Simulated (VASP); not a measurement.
Calculation: vdW-DF2, VASP's PBE PAW potentials (set 64) (plane waves; VASP).

A VASP calculation is set up with these files.

**INCAR**
```
AGGAC = 0.0
ALGO = Normal
EDIFF = 1E-7
ENCUT = 520
GGA = ML
ISIF = 2
ISMEAR = -5
LASPH = .True.
LCHARG = .True.
LEFG = .True.
LMAXMIX = 4
LORBIT = 11
LREAL = .False.
LUSE_VDW = .True.
LWAVE = .False.
NEDOS = 601
NELM = 100
PREC = Accurate
SYSTEM = SnSe2
ZAB_VDW = -1.8867
```

### POSCAR
```
SnSe2
1.0
  2.0210556672  -3.5005713517   0.0000000000
  2.0210556672   3.5005713517   0.0000000000
  0.0000000000   0.0000000000   6.3825097704
Sn Se
1 2
direct
  0.0000000000   0.0000000000   0.0000000000
  0.3333330000   0.6666670000   0.2550163409
  0.6666670000   0.3333330000   0.7449836591
```

KPOINTS:
```
Automatic mesh
0
Gamma
7 7 4
0 0 0
```

POTCAR, in this order: Sn_d Se (PBE.64 set). Program: vasp_std.

The resulting files:

**OUTCAR**
```
 ion  position               nearest neighbor table
   1  0.000  0.000  0.000-   2 2.85   3 2.85   3 2.85   2 2.85   3 2.85   2 2.85
   2  0.333  0.667  0.255-   1 2.85   1 2.85   1 2.85
   3  0.667  0.333  0.745-   1 2.85   1 2.85   1 2.85
  LATTYP: Found a hexagonal cell.
 ALAT       =     4.0421115519
 C/A-ratio  =     1.5790038668
 Subroutine PRICEL returns:
 Original cell was already a primitive cell.
 Subroutine GETGRP returns: Found 12 space group operations
The static configuration has the point symmetry D_3d.
The dynamic configuration has the point symmetry D_3d.
 Subroutine INISYM returns: Found 12 space group operations
 Subroutine IBZKPT returns following result:
 Found     28 irreducible k-points:

 Following reciprocal coordinates:
            Coordinates               Weight
  0.000000  0.000000  0.000000      1.000000
  0.142857  0.000000  0.000000      6.000000
  0.285714 -0.000000  0.000000      6.000000
  0.428571  0.000000  0.000000      6.000000
  0.142857  0.142857  0.000000      6.000000
  0.285714  0.142857  0.000000     12.000000
  0.428571  0.142857  0.000000      6.000000
...
```

OSZICAR:
```
       N       E                     dE             d eps       ncg     rms          rms(c)
DAV:   1     0.201064178796E+03    0.20106E+03   -0.12265E+04   954   0.165E+03
DAV:   2     0.170889313079E+02   -0.18398E+03   -0.18137E+03  1051   0.368E+02
DAV:   3    -0.409120961387E+01   -0.21180E+02   -0.20989E+02  1238   0.121E+02
DAV:   4    -0.477268142310E+01   -0.68147E+00   -0.68032E+00  1082   0.230E+01
DAV:   5    -0.479042497697E+01   -0.17744E-01   -0.17739E-01  1461   0.390E+00    0.369E+00
DAV:   6    -0.441326837525E+01    0.37716E+00   -0.12284E+00  1370   0.884E+00    0.231E+00
DAV:   7    -0.442219376324E+01   -0.89254E-02   -0.16335E-01  1026   0.223E+00    0.984E-01
DAV:   8    -0.442706050215E+01   -0.48667E-02   -0.11744E-02  1161   0.109E+00    0.302E-01
DAV:   9    -0.442843903936E+01   -0.13785E-02   -0.37778E-03  1066   0.527E-01    0.737E-02
DAV:  10    -0.442846773838E+01   -0.28699E-04   -0.22154E-04  1252   0.145E-01    0.291E-02
DAV:  11    -0.442849354968E+01   -0.25811E-04   -0.53223E-05  1033   0.743E-02    0.161E-02
DAV:  12    -0.442849206589E+01    0.14838E-05   -0.16241E-06  1256   0.105E-02    0.746E-03
DAV:  13    -0.442849117213E+01    0.89375E-06   -0.12261E-06   976   0.124E-02    0.142E-03
DAV:  14    -0.442849128724E+01   -0.11511E-06   -0.23807E-08   529   0.178E-03    0.260E-04
DAV:  15    -0.442849131406E+01   -0.26811E-07   -0.90169E-09   492   0.103E-03
   1 F= -.44284913E+01 E0= -.44284913E+01  d E =0.000000E+00
```

### OUTCAR
```
------------------------ aborting loop because EDIFF is reached ----------------------------------------
  FORCE on cell =-STRESS in cart. coord.  units (eV):
  Direction    XX          YY          ZZ          XY          YZ          ZX
  --------------------------------------------------------------------------------------
  Total       -0.0100211     -0.0100211      0.0012031      0.0000000      0.0000000      0.0000000
  in kB       -0.1777812     -0.1777812      0.0213436      0.0000000      0.0000000      0.0000000
  external PRESSURE =      -0.1114063 kB  Pullay stress =       0.0000000 kB
  volume of cell :       90.31
      direct lattice vectors                 reciprocal lattice vectors
     2.021055667 -3.500571352  0.000000000     0.247395462 -0.142833826  0.000000000
     2.021055667  3.500571352  0.000000000     0.247395462  0.142833826  0.000000000
     0.000000000  0.000000000  6.382509770     0.000000000  0.000000000  0.156678178
 POSITION                                       TOTAL-FORCE (eV/Angst)
 -----------------------------------------------------------------------------------
      0.00000      0.00000      0.00000         0.000000      0.000000      0.000000
      2.02106      1.16686      1.62764        -0.000000      0.000000      0.036901
      2.02106     -1.16686      4.75487        -0.000000     -0.000000     -0.036901
 -----------------------------------------------------------------------------------
    total drift:                                0.000000      0.000000      0.000000
  FREE ENERGIE OF THE ION-ELECTRON SYSTEM (eV)
  ---------------------------------------------------
  free  energy   TOTEN  =        -4.4284913141 eV

  energy  without entropy=       -4.4284913141  energy(sigma->0) =       -4.42849131

 total charge

# of ion       s       p       d       tot
------------------------------------------
    1        1.128   0.893  10.044  12.065
    2        1.496   2.257   0.018   3.771
    3        1.496   2.257   0.018   3.771
--------------------------------------------------
tot          4.119   5.407  10.081  19.607

 Electric field gradients after diagonalization (V/A^2)
 (convention: |V_zz| > |V_xx| > |V_yy|)
----------------------------------------------------------------------
 ion       V_xx      V_yy      V_zz     asymmetry (V_yy - V_xx)/ V_zz
----------------------------------------------------------------------
   1      -4.626    -4.624     9.250       0.000
   2      40.517    40.517   -81.035       0.000
   3      40.517    40.517   -81.035       0.000
```
(Selected blocks of OUTCAR.)

### OUTCAR
```
 val. band max:        2.6976912546   @ k =   0.1429   0.0000   0.0000

 cond. band min:       2.8438376554   @ k =   0.0000   0.0000   0.0000


 Fermi energy:         2.7356882942

 k-point     1 :       0.0000    0.0000    0.0000
  band No.  band energies     occupation
      1     -18.5862      2.00000
      2     -18.5862      2.00000
      3     -18.5561      2.00000
      4     -18.5544      2.00000
      5     -18.5544      2.00000
      6     -10.2962      2.00000
      7      -9.1212      2.00000
      8      -3.2045      2.00000
      9       2.1112      2.00000
     10       2.1112      2.00000
     11       2.3356      2.00000
     12       2.3356      2.00000
     13       2.6425      2.00000
     14       2.8438      0.00000
     15       5.5261      0.00000
     16       6.8719      0.00000
     17       6.8719      0.00000

 k-point     2 :       0.1429    0.0000    0.0000
  band No.  band energies     occupation
      1     -18.5902      2.00000
      2     -18.5829      2.00000
      3     -18.5567      2.00000
      4     -18.5537      2.00000
      5     -18.5531      2.00000
      6     -10.1511      2.00000
      7      -9.0478      2.00000
      8      -3.2314      2.00000
      9       0.7391      2.00000
     10       1.5575      2.00000
     11       1.5931      2.00000
     12       2.5488      2.00000
     13       2.6977      2.00000
     14       3.9588      0.00000
     15       6.0686      0.00000
     16       6.6921      0.00000
     17       7.1139      0.00000

 k-point     3 :       0.2857   -0.0000    0.0000
  band No.  band energies     occupation
      1     -18.6004      2.00000
      2     -18.5772      2.00000
      3     -18.5609      2.00000
      4     -18.5503      2.00000
      5     -18.5462      2.00000
      6      -9.7620      2.00000
      7      -8.8995      2.00000
      8      -3.4891      2.00000
      9      -0.3281      2.00000
     10       0.5688      2.00000
     11       0.9872      2.00000
...
```

Unless said otherwise, spin-orbit coupling is left out, though it shifts the bands of the heavy elements here.

The compound is SnSe2 in the 1T layered structure. It was relaxed first, which changed the volume by +17 %.
